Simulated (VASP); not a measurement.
**A slab model of a single sheet of HfTeSe**

Aim: model a single sheet of HfTeSe by a slab and find how far its highest filled level lies below the vacuum.

Calculated with VASP 6.6.1; PBEsol; plane waves and PAW (Te, Hf, Se).

### 1. The starting structure

The cell holds 3 atoms: 1 Te, 1 Hf and 1 Se. Its edges and angles: a = 3.884 Å, b = 3.884 Å, c = 18.271 Å, α = 90.0°, β = 90.0°, γ = 120.0°. It derives from HfTeSe. 1 sheet cut from a layered arrangement of the crystal. Vacuum lies along c.

As a file:

```xyz
3
Lattice="3.8840 0.0000 0.0000 -1.9420 3.3637 0.0000 0.0000 0.0000 18.2710" Properties=species:S:1:pos:R:3
Te    1.9420    1.1212   10.7710
Hf    0.0000    0.0000    8.9504
Se    0.0000    2.2424    7.5000
```

### 2. Relaxing the slab

All atoms relax at the fixed cell.

Input file INCAR:

```
SYSTEM = HfTeSe
PREC = Normal
ENCUT = 300
EDIFF = 1E-05
NELM = 120
ISMEAR = 0
SIGMA = 0.05
LREAL = .FALSE.
ALGO = Fast
GGA = PS
NBANDS = 14
LORBIT = 11
LWAVE = .FALSE.
LCHARG = .FALSE.
KPAR = 2
IBRION = 2
NSW = 40
ISIF = 2
EDIFFG = -0.03
POTIM = 0.4
MAXMIX = 40
IDIPOL = 3
LDIPOL = .TRUE.
DIPOL = 0.5 0.5 0.497
```

Input file POSCAR:

```
HfTeSe
1.0
    3.8840129110      0.0000000000      0.0000000000
   -1.9420064550      3.3636538490      0.0000000000
    0.0000000000      0.0000000000     18.2710317100
Te Hf Se
1 1 1
Direct
    0.6666666670      0.3333333330      0.5895141490
    0.0000000000      0.0000000000      0.4898660350
    0.3333333330      0.6666666670      0.4104858510
```

Input file KPOINTS:

```
Automatic mesh
0
Gamma
9 9 1
0 0 0
```

Potentials, in the order of the species: Te, Hf and Se (PBE family, release 64).

Launch:

```console
$ mpirun -np 2 vasp_std
```

The program printed:

```text
[banner, memory and clock lines left out]
running    2 mpi-ranks, on    1 nodes
 distrk:  each k-point on    1 cores,    2 groups
 distr:  one band on    1 cores,    1 groups

 POSCAR found type information on POSCAR TeHfSe
 POSCAR found :  3 types and       3 ions
|                                                                             |
|               ----> ADVICE to this user running VASP <----                  |
|                                                                             |
|     You enforced a specific xc type in the INCAR file but a different       |
|     [... a line on the potential file left out ...]
|     I HOPE YOU KNOW WHAT YOU ARE DOING!                                     |
|                                                                             |

 LDA part: xc-table for (Slater+PW92), standard interpolation
 POSCAR, INCAR and KPOINTS ok, starting setup
 FFT: planning ... GRIDC
 FFT: planning ... GRID_SOFT
 FFT: planning ... GRID
 WAVECAR not read
 entering main loop
       N       E                     dE             d eps       ncg     rms          rms(c)
DAV:   1     0.686570136744E+02    0.68657E+02   -0.36856E+03   336   0.521E+02
DAV:   2    -0.143060657933E+02   -0.82963E+02   -0.77879E+02   578   0.123E+02
DAV:   3    -0.220750735686E+02   -0.77690E+01   -0.76808E+01   468   0.425E+01
DAV:   4    -0.222748241754E+02   -0.19975E+00   -0.19865E+00   464   0.820E+00
DAV:   5    -0.222817506695E+02   -0.69265E-02   -0.69237E-02   498   0.147E+00    0.118E+01
RMM:   6    -0.211470782862E+02    0.11347E+01   -0.16763E+00   336   0.555E+00    0.634E+00
RMM:   7    -0.210406502849E+02    0.10643E+00   -0.10663E+00   336   0.446E+00    0.129E+00
RMM:   8    -0.210008051152E+02    0.39845E-01   -0.10649E-01   336   0.167E+00    0.575E-01
RMM:   9    -0.209995493584E+02    0.12558E-02   -0.19405E-02   348   0.736E-01    0.235E-01
RMM:  10    -0.209995752511E+02   -0.25893E-04   -0.38186E-03   363   0.308E-01    0.880E-02
RMM:  11    -0.209993717284E+02    0.20352E-03   -0.10770E-03   346   0.159E-01    0.476E-02
RMM:  12    -0.209993710500E+02    0.67840E-06   -0.60222E-04   345   0.105E-01    0.224E-02
RMM:  13    -0.209995077697E+02   -0.13672E-03   -0.16911E-04   329   0.553E-02    0.206E-02
RMM:  14    -0.209995972170E+02   -0.89447E-04   -0.14387E-04   337   0.540E-02    0.234E-02
RMM:  15    -0.209996200908E+02   -0.22874E-04   -0.30303E-05   279   0.265E-02    0.547E-03
RMM:  16    -0.209996652137E+02   -0.45123E-04   -0.15810E-05   248   0.173E-02    0.326E-03
RMM:  17    -0.209996937838E+02   -0.28570E-04   -0.81503E-06   240   0.115E-02    0.249E-03
RMM:  18    -0.209997209150E+02   -0.27131E-04   -0.31696E-06   223   0.749E-03    0.244E-03
RMM:  19    -0.209997459970E+02   -0.25082E-04   -0.15511E-06   203   0.563E-03    0.927E-04
RMM:  20    -0.209997568308E+02   -0.10834E-04   -0.45328E-07   156   0.425E-03    0.616E-04
RMM:  21    -0.209997630811E+02   -0.62503E-05   -0.73485E-07   157   0.447E-03
   1 F= -.20999763E+02 E0= -.20998662E+02  d E =-.209998E+02
 curvature:   0.00 expect dE= 0.000E+00 dE for cont linesearch  0.000E+00
 trial: gam= 0.00000 g(F)=  0.206E-02 g(S)=  0.000E+00 ort = 0.000E+00 (trialstep = 0.100E+01)
 search vector abs. value=  0.206E-02
 bond charge predicted
       N       E                     dE             d eps       ncg     rms          rms(c)
DAV:   1    -0.210011499411E+02   -0.13931E-02   -0.68164E-02   450   0.143E+00    0.128E-01
RMM:   2    -0.210013253931E+02   -0.17545E-03   -0.29711E-03   336   0.288E-01    0.133E-01
RMM:   3    -0.210012365174E+02    0.88876E-04   -0.38461E-04   336   0.110E-01    0.206E-02
RMM:   4    -0.210012469962E+02   -0.10479E-04   -0.13701E-04   329   0.593E-02    0.212E-02
RMM:   5    -0.210012478189E+02   -0.82277E-06   -0.24135E-05   266   0.286E-02
   2 F= -.21001248E+02 E0= -.21000149E+02  d E =-.148474E-02
[...]
3 F= -.21001666E+02 E0= -.21000567E+02  d E =-.190274E-02
 curvature:  -0.90 expect dE=-0.261E-03 dE for cont linesearch -0.117E-06
 trial: gam= 0.13215 g(F)=  0.289E-03 g(S)=  0.000E+00 ort = 0.163E-04 (trialstep = 0.116E+01)
 search vector abs. value=  0.329E-03
 bond charge predicted
       N       E                     dE             d eps       ncg     rms          rms(c)
DAV:   1    -0.210018762620E+02   -0.21101E-03   -0.10389E-02   408   0.545E-01    0.546E-02
RMM:   2    -0.210019150563E+02   -0.38794E-04   -0.37306E-04   335   0.113E-01    0.485E-02
RMM:   3    -0.210019044437E+02    0.10613E-04   -0.52605E-05   315   0.443E-02    0.213E-02
RMM:   4    -0.210019142724E+02   -0.98287E-05   -0.16682E-05   249   0.243E-02
   4 F= -.21001914E+02 E0= -.21000805E+02  d E =-.248450E-03
 trial-energy change:   -0.000248  1 .order   -0.000237   -0.000338   -0.000136
 step:   1.9421(harm=  1.9421)  dis= 0.00324  next Energy=   -21.001948 (dE=-0.282E-03)
 reached required accuracy - stopping structural energy minimisation
```

Run time: 19 s. Hardware: 2 MPI ranks of AMD EPYC 7R43, shared host; peak memory 0.27 GiB; 36 s of CPU time.

The logs omit lines about the potential files and the build; timing stands in the text.

From OUTCAR (step 2):

```text
ion  position               nearest neighbor table
   1  0.667  0.333  0.590-   2 2.89   2 2.89   2 2.89
   2  0.000  0.000  0.490-   3 2.67   3 2.67   3 2.67   1 2.89   1 2.89   1 2.89
   3  0.333  0.667  0.410-   2 2.67   2 2.67   2 2.67

  LATTYP: Found a hexagonal cell.
 ALAT       =     3.8840129110
 C/A-ratio  =     4.7041634847

 Subroutine GETGRP returns: Found  6 space group operations
 (whereof  6 operations were pure point group operations)

The static configuration has the point symmetry C_3v.

 Found     12 irreducible k-points:

   k-points           NKPTS =     12   k-points in BZ     NKDIM =     12   number of bands    NBANDS=     14

   dimension x,y,z NGX =    16 NGY =   16 NGZ =   80
   dimension x,y,z NGXF=    32 NGYF=   32 NGZF=  160

   ENCUT  =  300.0 eV  22.05 Ry    4.70 a.u.   5.49  5.49 25.80*2*pi/ulx,y,z

   NELECT =      16.0000    total number of electrons

 k-points in reciprocal lattice and weights: Automatic mesh
   0.00000000  0.00000000  0.00000000       0.012
   0.11111111  0.00000000  0.00000000       0.074
   0.22222222  0.00000000  0.00000000       0.074
   0.33333333 -0.00000000  0.00000000       0.074
   0.44444444  0.00000000  0.00000000       0.074
   0.11111111  0.11111111  0.00000000       0.074
   0.22222222  0.11111111  0.00000000       0.148
   0.33333333  0.11111111  0.00000000       0.148
   0.44444444  0.11111111  0.00000000       0.074
   0.22222222  0.22222222  0.00000000       0.074
   0.33333333  0.22222222  0.00000000       0.148
   0.33333333  0.33333333  0.00000000       0.025

 dipolmoment           0.000000      0.000000      0.003328 electrons x Angstroem

 average (electrostatic) potential at core
       1 -95.2340       2 -43.6648       3 -59.6975

 E-fermi :  -1.4800

 k-point     1 :       0.0000    0.0000    0.0000
  band No.  band energies     occupation
    ...
      2     -12.9546      2.00000
      3      -6.3084      2.00000
      4      -4.5927      2.00000
      5      -4.5927      2.00000
      6      -3.1888      2.00000
      7      -1.4530      0.44502
      8      -1.4530      0.44489
      9      -0.7594      0.00000
     10      -0.7593      0.00000
     11      -0.2422      0.00000
    ...

 k-point     2 :       0.1111    0.0000    0.0000
  band No.  band energies     occupation
    ...
      4      -4.9344      2.00000
      5      -4.5534      2.00000
      6      -2.9557      2.00000
      7      -2.5387      2.00000
      8      -1.9514      2.00000
      9      -0.7339      0.00000
     10      -0.2289      0.00000
     11       0.1641      0.00000
     12       1.8946      0.00000
     13       2.5790      0.00000
    ...

 k-point     3 :       0.2222    0.0000    0.0000
  band No.  band energies     occupation
    ...
      4      -5.3861      2.00000
      5      -4.4862      2.00000
      6      -4.0602      2.00000
      7      -2.7516      2.00000
      8      -2.4828      2.00000
      9      -1.0491      0.00000
     10       0.3356      0.00000
     11       0.5132      0.00000
     12       1.7609      0.00000
     13       2.6407      0.00000
    ...

  Total       -1.4397730     -1.4397730     -0.0881398     -0.0000000      0.0000000      0.0000000
  in kB       -9.6638365     -9.6638365     -0.5915989     -0.0000000      0.0000000      0.0000000
  external PRESSURE =      -6.6397573 kB  Pullay stress =       0.0000000 kB

  energy-cutoff  :      300.00
  volume of cell :      238.70
      direct lattice vectors                 reciprocal lattice vectors
     3.884012911  0.000000000  0.000000000     0.257465673  0.148647876  0.000000000
    -1.942006455  3.363653849  0.000000000     0.000000000  0.297295752  0.000000000
     0.000000000  0.000000000 18.271031710     0.000000000  0.000000000  0.054731447

 POSITION                                       TOTAL-FORCE (eV/Angst)
 -----------------------------------------------------------------------------------
      1.94201      1.12122     10.76414        -0.000000     -0.000000     -0.027526
     -1.94201      3.36365      8.94258        -0.000000      0.000000      0.020170
     -0.00000      2.24244      7.51468         0.000000      0.000000      0.007356
 -----------------------------------------------------------------------------------
    total drift:                                0.000007      0.000004     -0.002624

  FREE ENERGIE OF THE ION-ELECTRON SYSTEM (eV)
  ---------------------------------------------------
  free  energy   TOTEN  =       -21.0019142724 eV

  energy  without entropy=      -20.9996964531  energy(sigma->0) =      -21.00080536

 reached required accuracy - stopping structural energy minimisation

 vacuum level on the upper side and lower side of the slab         3.172         3.025

 total charge
# of ion       s       p       d       tot
------------------------------------------
    1        1.377   2.039   0.031   3.447
    2        0.466   0.540   1.913   2.919
    3        1.457   2.413   0.028   3.898
--------------------------------------------------
tot          3.300   4.992   1.972  10.264

[... 3 further parts left out ...]
```

CONTCAR:

```
HfTeSe
   1.00000000000000
     3.8840129110000001    0.0000000000000000    0.0000000000000000
    -1.9420064550000000    3.3636538489999999    0.0000000000000000
     0.0000000000000000    0.0000000000000000   18.2710317099999990
  Te              Hf              Se
     1     1     1
Direct
     0.6666666670000012    0.3333333329999988    0.5891367094709972
     0.0000000000000000    1.0000000000000000    0.4894401753725875
     0.3333333329999988    0.6666666670000012    0.4112891501564139
```

The PAW data sets were made with PBE, which is usual practice but a small mismatch for other functionals. The data set Hf keeps the semicore shell frozen, which is cheaper and a little less accurate. The run keeps the 6 symmetry operations of its start, so it cannot find a distortion of lower symmetry.

The steps of the relaxation:

| step | energy less that of the first step (eV) | largest force (eV/Å) |
| --- | --- | --- |
| 1 | 0.0000 | 0.1827 |
| 2 | -0.0015 | 0.0912 |
| 3 | -0.0019 | 0.0684 |
| 4 | -0.0022 | 0.0275 |

The atoms that moved most (Å):

| atom | dx | dy | dz | length |
| --- | --- | --- | --- | --- |
| Se3 | 0.000 | 0.000 | 0.015 | 0.015 |
| Hf2 | 0.000 | 0.000 | -0.008 | 0.008 |
| Te1 | 0.000 | 0.000 | -0.007 | 0.007 |

Final coordinates:

```xyz
3
Lattice="3.8840 0.0000 0.0000 -1.9420 3.3637 0.0000 0.0000 0.0000 18.2710" Properties=species:S:1:pos:R:3
Te    1.9420    1.1212   10.7641
Hf    0.0000    0.0000    8.9426
Se    0.0000    2.2424    7.5147
```

Numbers from this step:

* electronic cycles: 35
* electrons: 16
* free energy (TOTEN): -21.00 eV
* energy at zero smearing: -21.00 eV
* Fermi energy: -1.48 eV
* labelled metallic, from the levels on this mesh: yes
* dipole moment: 0, 0, 0.003328 e·Å

The run ended after 4 ionic steps, 0.002 eV below its first step, once the forces on the free atoms met EDIFFG = -0.03.

Only the dipole across the slab is computed (IDIPOL = 3); zeros along the plane are no results.

[end of part 1 of 3]

[Lines on the potential files, build, host, timing and source positions are cut from VASP's logs without a mark.]

[Logs are printed without paths, hosts, clocks, repeated set-up lines and the standing remarks that a program may print on its own settings, such as how far it seeks lower states.]

[Hosts, paths, dates, database ids (printed as entryN), source tags and the programs' standing remarks are cut or masked in the printed files.]

[In band tables of VASP the shares of atoms and orbitals are scaled to a sum of 1 inside the atoms' spheres.]

[Runs that stopped without an error message from VASP are left out.]
